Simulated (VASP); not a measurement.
Input for VASP

File POSCAR:
```
GaSe
1
    3.7734400000     0.0000000000     0.0000000000
   -1.8867200000     3.2678950000     0.0000000000
    0.0000000000     0.0000000000    16.5207900000
Ga Se
4 4
Direct
  0.0000000000   0.0000000000   0.0739200000
  0.0000000000   0.0000000000   0.9260800000
  0.6666670000   0.3333330000   0.4261300000
  0.6666670000   0.3333330000   0.5738700000
  0.6666670000   0.3333330000   0.8561700000
  0.6666670000   0.3333330000   0.1438300000
  0.3333330000   0.6666670000   0.6438100000
  0.3333330000   0.6666670000   0.3561900000
```

**INCAR**
```
PREC=Accurate
GGA=PS
EDIFF=1E-6
ISIF=2   ! forces and stress, cell fixed
LCHARG=.False.
ALGO=Normal   ! blocked Davidson
LMAXMIX=4   ! l cut-off of mixed one-centre charges
SYSTEM=GaSe
LWAVE=.False.
ISMEAR=-1
LASPH=.True.   ! aspherical one-centre terms
LREAL=.False.
ENCUT=300   ! plane-wave cut-off (eV)
NELM=100
SIGMA=0.02   ! width (eV)
```

**KPOINTS**
```
Regular mesh
0
Gamma
5 5 1
0 0 0
```

POTCAR, in this order: Ga_d Se (PBE.64 set). Program: vasp_std.

Problem. Translate this PBEsol calculation to Quantum ESPRESSO's pw.x.

Solution. One equivalent input (not run):
```
&CONTROL
  calculation = 'scf'
  pseudo_dir = './pseudo'
  outdir = './out'
  tprnfor = .true.
  tstress = .true.
/
&SYSTEM
  ibrav = 0
  nat = 8
  ntyp = 2
  ecutwfc = 86
  occupations = 'smearing'
  smearing = 'fermi-dirac'
  degauss = 0.00147
  input_dft = 'pbesol'
/
&ELECTRONS
  conv_thr = 7.3e-08
  electron_maxstep = 100
/
ATOMIC_SPECIES
  Ga 69.723 Ga.upf
  Se 78.971 Se.upf
CELL_PARAMETERS angstrom
     3.7734400    0.0000000    0.0000000
    -1.8867200    3.2678950    0.0000000
     0.0000000    0.0000000   16.5207900
ATOMIC_POSITIONS crystal
  Ga   0.0000000  0.0000000  0.0739200
  Ga   0.0000000  0.0000000  0.9260800
  Ga   0.6666670  0.3333330  0.4261300
  Ga   0.6666670  0.3333330  0.5738700
  Se   0.6666670  0.3333330  0.8561700
  Se   0.6666670  0.3333330  0.1438300
  Se   0.3333330  0.6666670  0.6438100
  Se   0.3333330  0.6666670  0.3561900
K_POINTS automatic
  5 5 1 0 0 0
```
The two are equivalent in intent, not identical: the potentials are each code's own (VASP's PAW set, PseudoDojo norm-conserving files in pw.x), so ENCUT and ecutwfc are chosen apart and not converted; conv_thr bounds pw.x's estimated SCF error, while EDIFF bounds the energy change between steps.

The structure comes from a computed database's GaSe entry (P-6m2); how it stands against other phases isn't given here. The cell was not relaxed at this level.
